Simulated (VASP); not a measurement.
Given:

```
NbN
1.0
    2.92551     0.00000     0.00000
   -1.46276     2.53357     0.00000
    0.00000     0.00000     5.84812
Nb N
2 2
Direct
  0.00000   0.00000   0.00000
  0.00000   0.00000   0.50000
  0.33333   0.66667   0.25000
  0.66667   0.33333   0.75000
```

The numbers are results of r2SCAN meta-GGA, VASP's PBE PAW potentials (set 64) (plane waves; VASP), not measurements. Numerical set-up: 520 eV cut-off, 11×11×5 Γ-centred mesh, first-order Methfessel-Paxton smearing of 0.10 eV, potentials Nb_sv N.

What does the run give for the energy per atom (σ→0), band gap (on the k-mesh) with the smallest direct gap where there is one?

```json
{
 "band gap (on the k-mesh)": "none (metal, semimetal or under 0.01 eV)",
 "energy per atom (σ→0)": "-18.150 eV/atom"
}
```

The structure was generated: NbN was put into the NiAs type type (P6_3/mmc), which need not be its known phase. It was relaxed first, which changed the volume by -31 %. The start is the result of an earlier pass.
